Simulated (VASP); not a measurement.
# BaMo6S8 in VASP: single point with PBE

Aim: the single point of BaMo6S8 with PBE.

Everything below comes from runs of VASP 6.6.1. Logs are shortened: lines on timing, memory, paths and dates and some standing lists are left out, and cuts for length are marked.

**1. Starting point**

The cell holds a amorphous, 15 atoms: a = 7.333 Å, b = 6.707 Å, c = 6.617 Å, α = 92.88°, β = 81.15°, γ = 91.44°.

The cell was built by a generator and needn't be a form met in nature.

**2. Single point, PBE**

INCAR reads:

```
PREC     = Accurate       # precision mode
ENCUT    = 520            # plane-wave cutoff, eV
EDIFF    = 1E-6           # SCF threshold, eV
ISMEAR   = -1             # smearing method
SIGMA    = 0.1            # smearing width, eV
LREAL    = Auto         
LASPH    = True           # aspherical terms in the spheres
NELM     = 100            # most SCF steps
ALGO     = Fast           # electronic algorithm
ISIF     = 2              # what is computed and relaxed
LWAVE    = False          # write WAVECAR
LCHARG   = False          # write CHGCAR
GGA      = PE             # functional
NBANDS   = 84             # bands
```

KPOINTS reads:

```
Automatic mesh
0
Gamma
  3 3 3
```

POSCAR reads:

```
BaMo6S8
1.0
    7.2777260000     -0.3278040000      0.8408320000
    0.1013800000      6.7009080000      0.2636320000
    0.2382130000     -0.5952620000      6.5856860000
Ba Mo S
1 6 8
Direct
    0.2929810000      0.6193880000      0.9672350000
    0.8446770000      0.5716970000      0.9273170000
    0.6561520000      0.9094990000      0.7808590000
    0.2942070000      0.1168770000      0.8887770000
    0.2079280000      0.7198490000      0.4860960000
    0.9106190000      0.0053120000      0.0913980000
    0.5696830000      0.3013820000      0.1518690000
    0.6882880000      0.1063720000      0.4435420000
    0.3951160000      0.3870500000      0.5426010000
    0.2059460000      0.2484120000      0.2873050000
    0.4700540000      0.9267680000      0.2477240000
    0.8970620000      0.3684810000      0.3193080000
    0.0541180000      0.3709220000      0.6148250000
    0.0110390000      0.0265830000      0.6792500000
    0.7416310000      0.7262620000      0.3449160000
```

Potentials or basis: VASP PAW PBE potentials, release 64 (Ba_sv, Mo_sv, S).

Started as:

```
> cat potpaw_PBE.64/Ba_sv/POTCAR potpaw_PBE.64/Mo_sv/POTCAR potpaw_PBE.64/S/POTCAR > POTCAR
> mpirun -np 1 vasp_std > vasp.out
```

OUTCAR:

```text
PREC = Accurate
   ENCUT = 520
   EDIFF = 1E-6
   ISMEAR = -1
   LREAL = Auto
   LASPH = True
   NELM = 100
   ISIF = 2
   GGA = PE

 ion  position               nearest neighbor table
   1  0.293  0.619  0.967-  11 3.10   9 3.14  10 3.33   2 3.34   3 3.37   7 3.38   4 3.38   4 3.40
                             5 3.43   5 3.44  13 3.46   6 3.83   2 4.03
   2  0.845  0.572  0.927-  13 2.70  15 2.90   7 2.95   3 2.96  12 3.07   6 3.11   1 3.34   1 4.03

   3  0.656  0.909  0.781-   8 2.63  14 2.69   2 2.96   4 3.00   6 3.02  15 3.06   1 3.37
   4  0.294  0.117  0.889-  14 2.71  10 2.72   9 2.98   3 3.00   6 3.02   7 3.06   1 3.38   1 3.40

   5  0.208  0.720  0.486-  13 2.69  11 2.69  14 2.70   9 2.72   1 3.43   1 3.44
   6  0.911  0.005  0.091-   8 2.70  15 2.72  14 2.72  12 2.80   3 3.02   4 3.02  10 3.08   2 3.11
                             7 3.20   1 3.83
   7  0.570  0.301  0.152-   8 2.65  11 2.68  10 2.70   9 2.74  12 2.81   2 2.95   4 3.06   6 3.20
                             1 3.38
   8  0.688  0.106  0.444-  12 2.39  11 2.46  15 2.62   3 2.63   7 2.65   6 2.70
   9  0.395  0.387  0.543-  13 2.47  10 2.48   5 2.72   7 2.74   4 2.98   1 3.14
  10  0.206  0.248  0.287-  13 2.39  12 2.40   9 2.48   7 2.70   4 2.72   6 3.08   1 3.33
  11  0.470  0.927  0.248-   8 2.46  15 2.61   7 2.68   5 2.69   1 3.10
  12  0.897  0.368  0.319-   8 2.39  10 2.40  13 2.42  15 2.67   6 2.80   7 2.81   2 3.07
  13  0.054  0.371  0.615-  14 2.37  10 2.39  12 2.42   9 2.47   5 2.69   2 2.70   1 3.46
  14  0.011  0.027  0.679-  13 2.37   3 2.69   5 2.70   4 2.71   6 2.72
  15  0.742  0.726  0.345-  11 2.61   8 2.62  12 2.67   6 2.72   2 2.90   3 3.06

  LATTYP: Found a triclinic cell.
 ALAT       =    11.2084286339
 B/A-ratio  =     1.3502293038
 C/A-ratio  =     0.5983763186
 COS(alpha) =     0.0024211370
 COS(beta)  =     0.5851887989
 COS(gamma) =     0.7616021686

  Lattice vectors:

 A1 = (   6.9381330000,  -6.4334500000,  -6.0084860000)
 A2 = (  14.3172390000,  -0.0603460000,  -4.9040220000)
 A3 = (  -0.1013800000,  -6.7009080000,  -0.2636320000)

Analysis of symmetry for initial positions (statically):
=====================================================================
 Subroutine PRICEL returns:
 Original cell was already a primitive cell.

 Routine SETGRP: Setting up the symmetry group for a
 triclinic supercell.

 Subroutine GETGRP returns: Found  1 space group operations
 (whereof  1 operations were pure point group operations)
 out of a pool of  2 trial point group operations.

The static configuration has the point symmetry C_1 .

Analysis of symmetry for dynamics (positions and initial velocities):
=====================================================================
 Subroutine PRICEL returns:
 Original cell was already a primitive cell.

 Routine SETGRP: Setting up the symmetry group for a
 triclinic supercell.

 Subroutine GETGRP returns: Found  1 space group operations
 (whereof  1 operations were pure point group operations)
 out of a pool of  2 trial point group operations.

The dynamic configuration has the point symmetry C_1 .

 Subroutine INISYM returns: Found  1 space group operations
 (whereof  1 operations are pure point group operations),
 and found     1 'primitive' translations

----------------------------------------------------------------------------------------

                                     Primitive cell

  volume of cell :     321.1141

  direct lattice vectors                    reciprocal lattice vectors
     7.277726000 -0.327804000  0.840832000     0.137916748 -0.001883618 -0.005158887
     0.101380000  6.700908000  0.263632000     0.005164205  0.148634170  0.013247837
     0.238213000 -0.595262000  6.585686000    -0.017815344 -0.005709491  0.151972809

  length of vectors
     7.333467778  6.706858263  6.616822680     0.138026053  0.149312728  0.153119952

  position of ions in fractional coordinates (direct lattice)
     0.292981000  0.619388000  0.967235000
     0.844677000  0.571697000  0.927317000
     0.656152000  0.909499000  0.780859000
     0.294207000  0.116877000  0.888777000
     0.207928000  0.719849000  0.486096000
     0.910619000  0.005312000  0.091398000
     0.569683000  0.301382000  0.151869000
     0.688288000  0.106372000  0.443542000
     0.395116000  0.387050000  0.542601000
     0.205946000  0.248412000  0.287305000
     0.470054000  0.926768000  0.247724000
     0.897062000  0.368481000  0.319308000
[... 50 lines left out ...]
  0.000000  0.000000  0.000000      1.000000
  0.333333 -0.000000  0.000000      2.000000
  0.000000  0.333333  0.000000      2.000000
  0.333333  0.333333  0.000000      2.000000
 -0.333333  0.333333  0.000000      2.000000
 -0.000000 -0.000000  0.333333      2.000000
  0.333333  0.000000  0.333333      2.000000
 -0.333333  0.000000  0.333333      2.000000
 -0.000000  0.333333  0.333333      2.000000
  0.333333  0.333333  0.333333      2.000000
 -0.333333  0.333333  0.333333      2.000000
 -0.000000 -0.333333  0.333333      2.000000
  0.333333 -0.333333  0.333333      2.000000
 -0.333333 -0.333333  0.333333      2.000000
   k-points           NKPTS =     14   k-points in BZ     NKDIM =     14   number of bands    NBANDS=     84
   number of dos      NEDOS =    301   number of ions     NIONS =     15
   total plane-waves  NPLWV = 140000
   dimension x,y,z NGX =    56 NGY =   50 NGZ =   50
   dimension x,y,z NGXF=   112 NGYF=  100 NGZF=  100
   ions per type =               1   6   8
   NGX,Y,Z   is equivalent  to a cutoff of  12.69, 12.39, 12.56 a.u.
   NGXF,Y,Z  is equivalent  to a cutoff of  25.39, 24.79, 25.12 a.u.
 SYSTEM =  unknown system
   PREC   = accura    normal or accurate (medium, high low for compatibility)
   ISTART =      0    job   : 0-new  1-cont  2-samecut
   ICHARG =      2    charge: 1-file 2-atom 10-const
   ISPIN  =      1    spin polarized calculation?
   LNONCOLLINEAR =      F non collinear calculations
   LSORBIT =      F    spin-orbit coupling
   LASPH  =      T    aspherical Exc in radial PAW
   ENCUT  =  520.0 eV  38.22 Ry    6.18 a.u.  13.64 12.47 12.30*2*pi/ulx,y,z
   NELM   =    100;   NELMIN=  2; NELMDL= -5     # of ELM steps
   EDIFF  = 0.1E-05   stopping-criterion for ELM
   LREAL  =      T    real-space projection
   EDIFFG = 0.1E-04   stopping-criterion for IOM
   NSW    =      0    number of steps for IOM
   IBRION =     -1    ionic relax: 0-MD 1-quasi-New 2-CG
   NFREE  =      0    steps in history (QN), initial steepest desc. (CG)
   ISIF   =      2    stress and relaxation
   ISYM   =      2    0-nonsym 1-usesym 2-fastsym
   POTIM  = 0.5000    time-step for ionic-motion
   TEBEG  =    0.0;   TEEND  =   0.0 temperature during run
   PSTRESS=    0.0 pullay stress
   NELECT =     142.0000    total number of electrons
   NUPDOWN=      -1.0000    fix difference up-down
   EMIN   =  10.00;   EMAX   =-10.00  energy-range for DOS
   EFERMI =   0.00;   METHOD = LEGACY
   ISMEAR =    -1;   SIGMA  =   0.10  broadening in eV -4-tet -1-fermi 0-gaus
   EFERMI_NEDOS =   21; number of points for ismear=-14 and -15
   IALGO  =     68    algorithm
   IMIX   =      4    mixing-type and parameters
     AMIX     =   0.40;   BMIX     =  1.00
     AMIX_MAG =   1.60;   BMIX_MAG =  1.00
  volume/ion in A,a.u.               =      21.41       144.47
  Fermi-wavevector in a.u.,A,eV,Ry     =   1.247243  2.356948 21.165438  1.555616
  Thomas-Fermi vector in A             =   2.381384
   LORBIT       =      0    0 simple, 1 ext, 2 COOP (PROOUT), +10 PAW based schemes
   GGA     = PE    functional components
   LHFCALC =     F    Hartree Fock is set to
   AEXX    =    0.0000 exact exchange contribution
   IVDW    =     0    specifies the selected vdW correction
   LEPSILON=     F    determine dielectric tensor
   LRPA    =     F    only Hartree local field effects (RPA)
 non-spin polarized calculation
 RMM-DIIS sequential band-by-band and
  energy-cutoff  :      520.00
  volume of cell :      321.11
 maximum number of plane-waves:      8674
 NGX is ok and might be reduce to    54
   NGX = 27   NGY = 25   NGZ = 25

 number of electron     142.0000000 magnetization

 Free energy of the ion-electron system (eV)
  ---------------------------------------------------
  ext. energy  EPLUGINS =         0.00000000
  ---------------------------------------------------
  free energy    TOTEN  =       -86.23663456 eV

  energy without entropy =      -85.63293931  energy(sigma->0) =      -85.93478693

 E-fermi :   6.4327     XC(G=0): -10.4829

 val. band max:        6.4243392485   @ k =  -0.3333   0.3333   0.3333
 cond. band min:       6.4355122516   @ k =   0.3333   0.3333   0.3333
 fundamental gap:      0.0111730031
 Fermi energy:         6.4327233603

 k-point     1 :       0.0000    0.0000    0.0000
  band No.  band energies     occupation
      1     -54.9252      2.00000
      2     -54.7830      2.00000
      3     -54.7424      2.00000
      4     -54.6631      2.00000
      5     -54.5875      2.00000
      6     -54.5526      2.00000
[... 1193 lines left out ...]
     82       7.6817      0.00001
     83       7.7393      0.00000
 [bands above 83 left out]

------------------------ aborting loop because EDIFF is reached ----------------------------------------

  FORCE on cell =-STRESS in cart. coord.  units (eV):
  Direction    XX          YY          ZZ          XY          YZ          ZX
  --------------------------------------------------------------------------------------
  -------------------------------------------------------------------------------------
  Total      -20.3565760    -22.5184051    -29.3686135     -0.3829448      3.1407741      8.8750076
  in kB     -101.5677888   -112.3540921   -146.5327538     -1.9106779     15.6706845     44.2812632
  external PRESSURE =    -120.1515449 kB  Pullay stress =       0.0000000 kB

 VOLUME and BASIS-vectors are now :
 -----------------------------------------------------------------------------
  energy-cutoff  :      520.00
  volume of cell :      321.11
      direct lattice vectors                 reciprocal lattice vectors
     7.277726000 -0.327804000  0.840832000     0.137916748 -0.001883618 -0.005158887
     0.101380000  6.700908000  0.263632000     0.005164205  0.148634170  0.013247837
     0.238213000 -0.595262000  6.585686000    -0.017815344 -0.005709491  0.151972809

 POSITION                                       TOTAL-FORCE (eV/Angst)
 -----------------------------------------------------------------------------------
      2.42544      3.47866      6.77954        -0.262273     -0.053563     -0.080386
      6.42619      3.00200      6.96797        -1.082536      0.359345     -0.015108
      5.05351      5.41456      5.93398         1.122475      0.835939      0.890984
      2.36473      0.15768      6.13140        -0.080249     -0.295852      0.295828
      1.70202      4.46613      3.56588        -0.004876     -0.068178      1.119731
      6.64955     -0.31732      1.36900        -1.166824     -0.428837     -0.069605
      4.21273      1.74239      1.55862         1.039148     -1.528543      1.206818
      5.12561      0.22314      3.52781         0.861742      0.197701     -0.114585
      3.04404      2.14108      4.00766         1.507334      1.160470      0.140282
      1.59244      1.42605      2.13076         1.373831     -0.903331     -3.832530
      3.57389      5.90864      2.27099        -1.650874     -0.711796     -0.862851
      6.64199      1.98502      2.95428        -1.520027      0.876763     -2.508637
      0.57792      2.10179      4.19234        -1.735592      3.544659      3.483230
      0.24484     -0.22982      4.48962         0.539114     -3.068601      1.475161
      5.55318      4.41819      3.08656         1.059606      0.083825     -1.128332
 -----------------------------------------------------------------------------------
    total drift:                                0.004457      0.000484      0.004347

  FREE ENERGIE OF THE ION-ELECTRON SYSTEM (eV)
  ---------------------------------------------------
  free  energy   TOTEN  =       -86.2366345610 eV

  energy  without entropy=      -85.6329393080  energy(sigma->0) =      -85.93478693
```

It took 22 min on 1 thread of Intel Xeon Platinum 8259CL at 2.50GHz (Skylake/Cascade Lake), shared host; peak memory 0.5 GiB.

What came out:

```yaml
Free_energy: -86.2366 eV
Pressure: -12.0 GPa
Largest_force: 5.264 eV/Å
Band_gap_on_the_k_mesh: none (metal or under the smearing width)
```

Forces on the atoms (eV/Å):
```
Ba  -0.262 -0.054 -0.080
Mo  -1.083  0.359 -0.015
Mo   1.122  0.836  0.891
Mo  -0.080 -0.296  0.296
Mo  -0.005 -0.068  1.120
Mo  -1.167 -0.429 -0.070
Mo   1.039 -1.529  1.207
S    0.862  0.198 -0.115
S    1.507  1.160  0.140
S    1.374 -0.903 -3.833
S   -1.651 -0.712 -0.863
S   -1.520  0.877 -2.509
S   -1.736  3.545  3.483
S    0.539 -3.069  1.475
S    1.060  0.084 -1.128
```
